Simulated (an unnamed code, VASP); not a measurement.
**TiSeS in two plane-wave programs**

One calculation is typed for both programs; each brings its own data sets. How far apart do they land? The cell is taken from a series of runs on this material, whose earlier steps may have relaxed, scaled, displaced or heated it; both programs get it as it stands.

Program: the unnamed code. Level of theory: plane waves, with VASP 6.6.1 beside it; PBEsol. Results are calculated unless marked as measured.

## (1) The structure

The cell holds 3 atoms: 1 Ti, 1 S and 1 Se. Its edges and angles: a = 3.376 Å, b = 3.401 Å, c = 30.000 Å, α = 90.0°, β = 90.0°, γ = 119.8°. Vacuum lies along c.

## (2) VASP: zone-centre phonons, PBEsol, pair 1

Second derivatives magnify differences that forces hide, and they need a tight electronic threshold.

Lines of VASP's logs that name or quote its potential files are left out.

INCAR

```
SYSTEM = TiSeS
PREC = Accurate
ENCUT = 500
EDIFF = 1E-08
NELM = 120
ISMEAR = 1
SIGMA = 0.2
LREAL = .FALSE.
ALGO = Normal
GGA = PS
NBANDS = 18
LASPH = .TRUE.
LORBIT = 11
LWAVE = .FALSE.
LCHARG = .FALSE.
ISIF = 2
IBRION = 8
GGA_COMPAT = .FALSE.
NELMDL = -8
KPAR = 2
```

POSCAR

```
TiSeS
1.0
    3.3758459275      0.0000000000      0.0000000000
   -1.6879229638      2.9530993257      0.0000000000
    0.0000000000      0.0000000000     30.0000000000
Ti S Se
1 1 1
Direct
    0.0002988909      0.0005977817      0.3352961368
    0.3324723030      0.6649446059      0.3804098904
    0.6672288062      0.3344576124      0.2809606395
```

KPOINTS

```
Automatic mesh
0
Gamma
15 15 1
0 0 0
```

Potentials, in the order of the species: Ti_sv, S and Se (PBE family, release 64).

Command:

```sh
$ mpirun -np 2 vasp_std
```

Numbers of over 12 decimals in the logs are rounded to 6 here.

The program printed:

```text
[banner, memory and clock lines left out]
running    2 mpi-ranks, on    1 nodes
 distrk:  each k-point on    1 cores,    2 groups
 distr:  one band on    1 cores,    1 groups

 POSCAR found type information on POSCAR TiS Se
 POSCAR found :  3 types and       3 ions
|                                                                             |
|               ----> ADVICE to this user running VASP <----                  |
|                                                                             |
|     You enforced a specific xc type in the INCAR file but a different       |
|     [... a line on the potential file left out ...]
|     I HOPE YOU KNOW WHAT YOU ARE DOING!                                     |
|                                                                             |

 LDA part: xc-table for (Slater+PW92), standard interpolation
 POSCAR, INCAR and KPOINTS ok, starting setup
 FFT: planning ... GRIDC
 FFT: planning ... GRID_SOFT
 FFT: planning ... GRID
 WAVECAR not read
 entering main loop
       N       E                     dE             d eps       ncg     rms          rms(c)
DAV:   1     0.173146492047E+03    0.17315E+03   -0.10479E+04  2816   0.974E+02
DAV:   2     0.236298474501E+01   -0.17078E+03   -0.16668E+03  3052   0.241E+02
DAV:   3    -0.222694762933E+02   -0.24632E+02   -0.24445E+02  3986   0.855E+01
DAV:   4    -0.233849647768E+02   -0.11155E+01   -0.11125E+01  3212   0.177E+01
DAV:   5    -0.234713714563E+02   -0.86407E-01   -0.86385E-01  3600   0.390E+00
DAV:   6    -0.234723720515E+02   -0.10006E-02   -0.10005E-02  3340   0.505E-01
DAV:   7    -0.234724021840E+02   -0.30133E-04   -0.30132E-04  3524   0.776E-02
DAV:   8    -0.234724024522E+02   -0.26821E-06   -0.26808E-06  3392   0.858E-03    0.140E+01
DAV:   9    -0.214743416141E+02    0.19981E+01   -0.30394E+01  2792   0.451E+01    0.101E+01
DAV:  10    -0.207060067987E+02    0.76833E+00   -0.20431E+01  3042   0.332E+01    0.595E+00
DAV:  11    -0.202997214674E+02    0.40629E+00   -0.40725E+00  2506   0.161E+01    0.211E+00
DAV:  12    -0.202519243687E+02    0.47797E-01   -0.27896E-01  2584   0.427E+00    0.750E-01
DAV:  13    -0.202479754458E+02    0.39489E-02   -0.16878E-02  2950   0.981E-01    0.453E-01
DAV:  14    -0.202466687760E+02    0.13067E-02   -0.37878E-03  2748   0.418E-01    0.256E-01
[...]
DAV:  27    -0.202464880653E+02   -0.17716E-05   -0.25631E-08  2762   0.720E-04    0.546E-04
DAV:  28    -0.202464906505E+02   -0.25852E-05   -0.73623E-08  2530   0.107E-03    0.388E-04
DAV:  29    -0.202464911281E+02   -0.47764E-06   -0.67382E-09  2392   0.557E-04    0.233E-04
DAV:  30    -0.202464915013E+02   -0.37325E-06   -0.22927E-09  2112   0.230E-04    0.193E-04
DAV:  31    -0.202464915986E+02   -0.97226E-07   -0.81779E-10  1956   0.151E-04    0.812E-05
DAV:  32    -0.202464916302E+02   -0.31658E-07    0.18939E-10  1606   0.110E-04    0.782E-05
DAV:  33    -0.202464916529E+02   -0.22674E-07    0.17408E-10  1700   0.954E-05    0.199E-05
DAV:  34    -0.202464916563E+02   -0.34488E-08    0.37396E-10  1438   0.405E-05
   1 F= -.20246492E+02 E0= -.20246836E+02  d E =0.103238E-02
 Linear response reoptimize wavefunctions to high precision
DAV:   1    -0.202464916573E+02   -0.92632E-09    0.41178E-10  1760   0.260E-05
DAV:   2    -0.202464916573E+02    0.36380E-11    0.41789E-10  1536   0.909E-06
 Linear response DOF=           9
 Linear response progress:
  Degree of freedom:   1/  9
       N       E                     dE             d eps       ncg     rms          rms(c)
RMM:   1    -0.712062611863E+00   -0.71206E+00    0.12592E+01  4073   0.134E+02
RMM:   2    -0.682872895901E+00    0.29190E-01   -0.32540E-01  7148   0.471E+00    0.238E-01
RMM:   3    -0.680441206394E+00    0.24317E-02   -0.24183E-02  8166   0.104E+00    0.122E-01
[...]
RMM:  13    -0.994254555074E-01    0.95289E-07   -0.11002E-07 10885   0.287E-04    0.315E-05
RMM:  14    -0.994254977463E-01   -0.42239E-07   -0.11099E-06 10942   0.167E-04    0.745E-06
RMM:  15    -0.994255480773E-01   -0.50331E-07   -0.59368E-08 10977   0.999E-05    0.560E-06
RMM:  16    -0.994255711502E-01   -0.23073E-07   -0.17921E-07 10977   0.617E-05    0.190E-06
RMM:  17    -0.994255799507E-01   -0.88006E-08   -0.10854E-08 11034   0.405E-05    0.109E-06
 first order change of Fermi-energy  -0.14742E-02
 force on displaced ion       2 direction 1 :  -4.893   0.009   0.001
 Linear response progress:
  Degree of freedom:   5/  9
       N       E                     dE             d eps       ncg     rms          rms(c)
RMM:   1    -0.116376703792E+00   -0.11638E+00   -0.16947E-01  5676   0.202E+00
RMM:   2    -0.986241338204E-01    0.17753E-01   -0.11686E-02  4524   0.637E-01    0.117E-01
RMM:   3    -0.991905002741E-01   -0.56637E-03   -0.13659E-03  4881   0.211E-01    0.544E-02
RMM:   4    -0.996432791313E-01   -0.45278E-03   -0.58123E-04  5554   0.103E-01    0.220E-02
RMM:   5    -0.998265147753E-01   -0.18324E-03   -0.12002E-04  5752   0.484E-02    0.109E-02
RMM:   6    -0.998184957712E-01    0.80190E-05   -0.24694E-05  5385   0.266E-02    0.858E-03
RMM:   7    -0.998058148922E-01    0.12681E-04   -0.79732E-06  5308   0.147E-02    0.235E-03
RMM:   8    -0.998170634475E-01   -0.11249E-04   -0.27661E-05  6097   0.720E-03    0.804E-04
[...]
RMM:   8    -0.149708760895E+00    0.11227E-04   -0.67277E-06  5515   0.151E-02    0.212E-03
RMM:   9    -0.149717646986E+00   -0.88861E-05   -0.73767E-06  5855   0.713E-03    0.222E-03
RMM:  10    -0.149715222028E+00    0.24250E-05    0.42220E-06  5821   0.403E-03    0.652E-04
RMM:  11    -0.149713399931E+00    0.18221E-05   -0.38855E-06  5822   0.214E-03    0.281E-04
RMM:  12    -0.149712614199E+00    0.78573E-06   -0.16267E-06  5942   0.113E-03    0.186E-04
RMM:  13    -0.149711992829E+00    0.62137E-06   -0.22570E-06  5309   0.843E-04    0.235E-04
RMM:  14    -0.149711718699E+00    0.27413E-06   -0.52482E-07  5657   0.518E-04    0.359E-05
RMM:  15    -0.149711248977E+00    0.46972E-06    0.16612E-07  5873   0.300E-04    0.278E-05
RMM:  16    -0.149711151602E+00    0.97375E-07   -0.57308E-08  5903   0.188E-04    0.341E-05
RMM:  17    -0.149711121862E+00    0.29740E-07    0.24394E-08  5916   0.112E-04    0.240E-05
RMM:  18    -0.149711120998E+00    0.86424E-09   -0.72243E-08  5883   0.815E-05    0.590E-06
 first order change of Fermi-energy  -0.96133E+00
 force on displaced ion       2 direction 3 :  -0.000   0.077  -9.709
 Linear response progress:
  Degree of freedom:   7/  9
       N       E                     dE             d eps       ncg     rms          rms(c)
RMM:   1    -0.782776977001E-01   -0.78278E-01   -0.21721E-02  9978   0.137E+00
RMM:   2    -0.729643213902E-01    0.53134E-02   -0.50768E-03  7905   0.374E-01    0.721E-02
RMM:   3    -0.732979696477E-01   -0.33365E-03   -0.13711E-03  9343   0.137E-01    0.424E-02
RMM:   4    -0.736972057566E-01   -0.39924E-03   -0.29915E-04  9234   0.776E-02    0.819E-03
RMM:   5    -0.736841096210E-01    0.13096E-04   -0.90958E-05  9879   0.354E-02    0.575E-03
RMM:   6    -0.736828867633E-01    0.12229E-05   -0.16610E-05  9647   0.174E-02    0.354E-03
RMM:   7    -0.736851651719E-01   -0.22784E-05   -0.34534E-06  9789   0.888E-03    0.180E-03
RMM:   8    -0.736884320634E-01   -0.32669E-05   -0.24226E-06 10354   0.455E-03    0.626E-04
RMM:   9    -0.736898671035E-01   -0.14350E-05    0.83934E-07 10796   0.221E-03    0.244E-04
RMM:  10    -0.736906173083E-01   -0.75020E-06    0.20180E-07 10931   0.105E-03    0.833E-05
RMM:  11    -0.736909381692E-01   -0.32086E-06    0.46828E-07 11023   0.568E-04    0.235E-05
RMM:  12    -0.736908016720E-01    0.13650E-06   -0.39564E-08 10963   0.305E-04    0.205E-05
RMM:  13    -0.736908492032E-01   -0.47531E-07    0.33263E-08 10920   0.171E-04    0.657E-06
RMM:  14    -0.736908690388E-01   -0.19836E-07   -0.20702E-08 11067   0.980E-05    0.691E-06
RMM:  15    -0.736908624463E-01    0.65925E-08    0.30361E-08 10976   0.567E-05    0.348E-06
 first order change of Fermi-energy  -0.16002E-02
 force on displaced ion       3 direction 1 :  -2.840  -0.001   0.002
 Linear response progress:
  Degree of freedom:   8/  9
       N       E                     dE             d eps       ncg     rms          rms(c)
RMM:   1    -0.787402663209E-01   -0.78740E-01   -0.22046E-02  5651   0.137E+00
RMM:   2    -0.733060416258E-01    0.54342E-02   -0.51533E-03  4497   0.373E-01    0.721E-02
RMM:   3    -0.736372759443E-01   -0.33123E-03   -0.13463E-03  5328   0.137E-01    0.425E-02
RMM:   4    -0.740308530413E-01   -0.39358E-03   -0.30147E-04  5062   0.798E-02    0.138E-02
RMM:   5    -0.740401542427E-01   -0.93012E-05   -0.88712E-05  5311   0.449E-02    0.903E-03
RMM:   6    -0.740248312999E-01    0.15323E-04   -0.20280E-05  5460   0.207E-02    0.325E-03
RMM:   7    -0.740253056878E-01   -0.47439E-06   -0.52786E-06  5935   0.980E-03    0.129E-03
RMM:   8    -0.740281731681E-01   -0.28675E-05   -0.52470E-06  5911   0.419E-03    0.565E-04
RMM:   9    -0.740301693078E-01   -0.19961E-05    0.25837E-06  6092   0.211E-03    0.262E-04
RMM:  10    -0.740310459019E-01   -0.87659E-06   -0.17493E-07  6114   0.109E-03    0.103E-04
RMM:  11    -0.740307090532E-01    0.33685E-06    0.12641E-06  6057   0.584E-04    0.430E-05
RMM:  12    -0.740308033242E-01   -0.94271E-07   -0.85382E-07  6239   0.328E-04    0.284E-05
RMM:  13    -0.740308068922E-01   -0.35680E-08    0.19401E-07  6253   0.179E-04    0.183E-05
RMM:  14    -0.740308661159E-01   -0.59224E-07   -0.22295E-07  5930   0.110E-04    0.105E-05
RMM:  15    -0.740308277109E-01    0.38405E-07    0.34203E-08  6140   0.664E-05    0.618E-06
RMM:  16    -0.740308530299E-01   -0.25319E-07   -0.63111E-08  6149   0.421E-05    0.262E-06
RMM:  17    -0.740308576828E-01   -0.46529E-08    0.13067E-08  6260   0.269E-05    0.161E-06
 first order change of Fermi-energy  -0.28083E-01
 force on displaced ion       3 direction 2 :   0.000  -2.832   0.115
 Linear response progress:
  Degree of freedom:   9/  9
       N       E                     dE             d eps       ncg     rms          rms(c)
RMM:   1    -0.133177849949E+00   -0.13318E+00   -0.38517E-03  5653   0.158E+00
RMM:   2    -0.126412582403E+00    0.67653E-02   -0.50276E-03  4621   0.386E-01    0.120E-01
RMM:   3    -0.126611082476E+00   -0.19850E-03   -0.10089E-03  4898   0.163E-01    0.924E-02
RMM:   4    -0.126770138057E+00   -0.15906E-03   -0.43920E-04  4947   0.145E-01    0.617E-02
RMM:   5    -0.126839206327E+00   -0.69068E-04   -0.14853E-04  4860   0.735E-02    0.156E-02
RMM:   6    -0.126815870733E+00    0.23336E-04   -0.57183E-05  5661   0.381E-02    0.865E-03
RMM:   7    -0.126814081750E+00    0.17890E-05   -0.13366E-05  5920   0.184E-02    0.597E-03
RMM:   8    -0.126812489362E+00    0.15924E-05   -0.58804E-06  5790   0.925E-03    0.264E-03
RMM:   9    -0.126817867052E+00   -0.53777E-05   -0.94281E-06  5791   0.508E-03    0.108E-03
RMM:  10    -0.126818523236E+00   -0.65618E-06    0.49433E-06  5939   0.269E-03    0.535E-04
RMM:  11    -0.126818710053E+00   -0.18682E-06   -0.14712E-06  5889   0.156E-03    0.138E-04
RMM:  12    -0.126818334564E+00    0.37549E-06   -0.60370E-07  5890   0.852E-04    0.198E-04
RMM:  13    -0.126818460783E+00   -0.12622E-06   -0.14556E-06  5821   0.494E-04    0.771E-05
RMM:  14    -0.126818693018E+00   -0.23223E-06   -0.12766E-07  5615   0.339E-04    0.557E-05
RMM:  15    -0.126818818565E+00   -0.12555E-06   -0.42303E-07  5890   0.187E-04    0.809E-05
RMM:  16    -0.126818944057E+00   -0.12549E-06   -0.51642E-08  5835   0.118E-04    0.449E-05
RMM:  17    -0.126819067780E+00   -0.12372E-06   -0.32829E-08  5440   0.108E-04    0.161E-05
RMM:  18    -0.126819073121E+00   -0.53405E-08   -0.51547E-08  5894   0.558E-05    0.639E-06
 first order change of Fermi-energy  -0.49805E+00
 force on displaced ion       3 direction 3 :  -0.000   0.099  -9.572
 Linear response finished
```

Parts of OUTCAR (step 2):

```text
ion  position               nearest neighbor table
   1  0.000  0.001  0.335-   2 2.38   2 2.38   2 2.38   3 2.55   3 2.55   3 2.55
   2  0.332  0.665  0.380-   1 2.38   1 2.38   1 2.38
   3  0.667  0.334  0.281-   1 2.55   1 2.55   1 2.55

  LATTYP: Found a base centered orthorhombic cell.
 ALAT       =     3.3758459275
 B/A-ratio  =     1.7495462703
 C/A-ratio  =     8.8866614900

 Subroutine GETGRP returns: Found  2 space group operations
 (whereof  2 operations were pure point group operations)

The static configuration has the point symmetry C_1h.

 Found     64 irreducible k-points:

   k-points           NKPTS =     64   k-points in BZ     NKDIM =     64   number of bands    NBANDS=     18

   dimension x,y,z NGX =    28 NGY =   28 NGZ =  224
   dimension x,y,z NGXF=    56 NGYF=   56 NGZF=  448

   ENCUT  =  500.0 eV  36.75 Ry    6.06 a.u.   6.15  6.20 54.70*2*pi/ulx,y,z

   NELECT =      24.0000    total number of electrons

 k-points in reciprocal lattice and weights: Automatic mesh
   0.00000000  0.00000000  0.00000000       0.004
   0.06666667 -0.00000000  0.00000000       0.018
   0.13333333 -0.00000000  0.00000000       0.018
   0.20000000  0.00000000  0.00000000       0.018
   0.26666667 -0.00000000  0.00000000       0.018
   0.33333333 -0.00000000  0.00000000       0.018
   0.40000000 -0.00000000  0.00000000       0.018
   0.46666667  0.00000000  0.00000000       0.018
   0.00000000  0.06666667  0.00000000       0.009
[...]
0.00000000  0.46666667  0.00000000       0.009
   0.06666667  0.46666667  0.00000000       0.009

 average (electrostatic) potential at core
       1 -84.6053       2 -94.6441       3 -61.0428

  Total        0.4579936      0.1152841      0.0501655     -0.0000000     -0.0005115      0.0000000
  in kB        2.4535113      0.6175868      0.2687408     -0.0000000     -0.0027399      0.0000000
  external PRESSURE =       1.1132797 kB  Pullay stress =       0.0000000 kB

  energy-cutoff  :      500.00
  volume of cell :      299.08
      direct lattice vectors                 reciprocal lattice vectors
     3.375845927  0.000000000  0.000000000     0.296222050  0.169313641  0.000000000
    -1.687922964  2.953099326  0.000000000     0.000000000  0.338627283  0.000000000
     0.000000000  0.000000000 30.000000000     0.000000000  0.000000000  0.033333333

 POSITION                                       TOTAL-FORCE (eV/Angst)
 -----------------------------------------------------------------------------------
      0.00000      0.00177     10.05888         0.000000     -0.000124      0.006836
      0.00000      1.96365     11.41230         0.000000     -0.000051      0.019703
      1.68792      0.98769      8.42882        -0.000000      0.000175     -0.026540
 -----------------------------------------------------------------------------------
    total drift:                               -0.000000      0.000011     -0.000352

 Eigenvectors and eigenvalues of the dynamical matrix
 ----------------------------------------------------

   1 f  =   11.265803 THz    70.785129 2PiTHz  375.786745 cm-1    46.591597 meV
             X         Y         Z           dx          dy          dz
      0.000000  0.001765 10.058884     0.000000   -0.011933    0.743794
      0.000000  1.963647 11.412297    -0.000000    0.010501   -0.647084
      1.687923  0.987687  8.428819    -0.000000    0.002476   -0.166713

   2 f  =    7.412759 THz    46.575741 2PiTHz  247.263037 cm-1    30.656696 meV
             X         Y         Z           dx          dy          dz
      0.000000  0.001765 10.058884    -0.000000    0.015357   -0.381137
      0.000000  1.963647 11.412297     0.000000   -0.007255   -0.616066
      1.687923  0.987687  8.428819    -0.000000   -0.007642    0.689094

   3 f  =    6.988116 THz    43.907631 2PiTHz  233.098474 cm-1    28.900514 meV
             X         Y         Z           dx          dy          dz
      0.000000  0.001765 10.058884    -0.000000    0.448733    0.014765
      0.000000  1.963647 11.412297     0.000000   -0.869885   -0.001943
      1.687923  0.987687  8.428819    -0.000000    0.203977   -0.010468

   4 f  =    6.949192 THz    43.663060 2PiTHz  231.800087 cm-1    28.739535 meV
             X         Y         Z           dx          dy          dz
      0.000000  0.001765 10.058884    -0.440557   -0.000000   -0.000000
      0.000000  1.963647 11.412297     0.872381    0.000000    0.000000
      1.687923  0.987687  8.428819    -0.211801   -0.000000    0.000000

   5 f  =    3.815800 THz    23.975377 2PiTHz  127.281379 cm-1    15.780873 meV
             X         Y         Z           dx          dy          dz
      0.000000  0.001765 10.058884    -0.000000    0.704163    0.011170
      0.000000  1.963647 11.412297    -0.000000    0.204149    0.003580
      1.687923  0.987687  8.428819     0.000000   -0.679856   -0.011704

   6 f  =    3.796975 THz    23.857099 2PiTHz  126.653463 cm-1    15.703021 meV
             X         Y         Z           dx          dy          dz
      0.000000  0.001765 10.058884     0.709275    0.000000    0.000000
      0.000000  1.963647 11.412297     0.193623    0.000000    0.000000
      1.687923  0.987687  8.428819    -0.677819   -0.000000   -0.000000

   7 f/i=    0.001735 THz     0.010904 2PiTHz    0.057885 cm-1     0.007177 meV
             X         Y         Z           dx          dy          dz
      0.000000  0.001765 10.058884    -0.000000    0.193086   -0.513690
      0.000000  1.963647 11.412297    -0.000000    0.157948   -0.420488
      1.687923  0.987687  8.428819    -0.000000    0.248125   -0.659936

   8 f/i=    0.006686 THz     0.042011 2PiTHz    0.223029 cm-1     0.027652 meV
             X         Y         Z           dx          dy          dz
      0.000000  0.001765 10.058884     0.000000   -0.514911   -0.193090
      0.000000  1.963647 11.412297     0.000000   -0.420133   -0.157853
      1.687923  0.987687  8.428819     0.000000   -0.659211   -0.248182

   9 f/i=    0.007714 THz     0.048471 2PiTHz    0.257327 cm-1     0.031904 meV
             X         Y         Z           dx          dy          dz
      0.000000  0.001765 10.058884     0.550307    0.000000    0.000000
      0.000000  1.963647 11.412297     0.448844    0.000000    0.000000
      1.687923  0.987687  8.428819     0.704060    0.000000    0.000000

 ELASTIC MODULI CONTR FROM IONIC RELAXATION (kBar)
 Direction    XX          YY          ZZ          XY          YZ          ZX
 --------------------------------------------------------------------------------
 XX         -92.0337    -61.5584   -143.8801      0.0000     46.0772     -0.0000
 YY         -61.5584    -90.4152   -143.5174      0.0000    -42.2007      0.0000
 ZZ        -143.8801   -143.5174   -276.9340      0.0000      2.1084     -0.0000
 XY           0.0000      0.0000      0.0000    -18.8074      0.0000     46.4128
 YZ          46.0772    -42.2007      2.1084      0.0000   -149.5256      0.0000
 ZX          -0.0000      0.0000     -0.0000     46.4128      0.0000   -123.4295
 --------------------------------------------------------------------------------
```

This run has no spin polarisation, so a moment on Ti, if there is one, isn't seen.

(Continued in part 2 of 2.)

[Lines on the potential files, build, host, timing and source positions are cut from VASP's logs without a mark.]

[Logs are printed without paths, hosts, clocks, repeated set-up lines and the standing remarks that a program may print on its own settings, such as how far it seeks lower states.]

[Hosts, paths, dates, database ids (printed as entryN), source tags and the programs' standing remarks are cut or masked in the printed files.]

[VASP runs that did not converge can be left out without a line of their own.]
